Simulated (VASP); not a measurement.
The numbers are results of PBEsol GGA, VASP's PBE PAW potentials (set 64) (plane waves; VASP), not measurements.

VASP ran on this input.

KPOINTS:
```
Automatic mesh
0
Gamma
9 9 9
0 0 0
```

INCAR:
```
SYSTEM = BaAl4
PREC = Accurate
ENCUT = 400
EDIFF = 1E-6
NELM = 100
ALGO = Normal
LREAL = .FALSE.
LASPH = .TRUE.
ISMEAR = 1
SIGMA = 0.1
GGA = PS
LMAXMIX = 4
LWAVE = .FALSE.
LCHARG = .FALSE.
IBRION = 2
ISIF = 3
NSW = 60
EDIFFG = -0.02
```

**POSCAR**
```
BaAl4
1.0
 -2.2651777263   2.2651777263   5.6380426030
  2.2651777263  -2.2651777263   5.6380426030
  2.2651777263   2.2651777263  -5.6380426030
Ba Al
1 4
Cartesian
  0.0000000000   0.0000000000   0.0000000000
  0.0000000000   2.2651777263   2.8190213015
  2.2651777263   0.0000000000   2.8190213015
  0.0000000000  -0.0000000000   4.2907103812
  2.2651777263   2.2651777263   1.3473322218
```

POTCAR, in this order: Ba_sv Al (PBE.64 set). Program: vasp_std.

### Question
What will the output report for the number of irreducible k-points (NKPTS), number of bands (NBANDS), largest plane-wave count, number of space-group operations, FFT grid (NGX, NGY, NGZ)?

### Answer

```yaml
number of irreducible k-points (NKPTS): 75
number of bands (NBANDS): 15
largest_plane_wave_count: 2129
number_of_space_group_operations: 16
FFT grid (NGX, NGY, NGZ): 42 × 42 × 42
```

The compound is BaAl4 in the sg139 structure. This run relaxes it. Symmetry was kept, so distortions that lower it aren't found. The start is the result of an earlier pass.
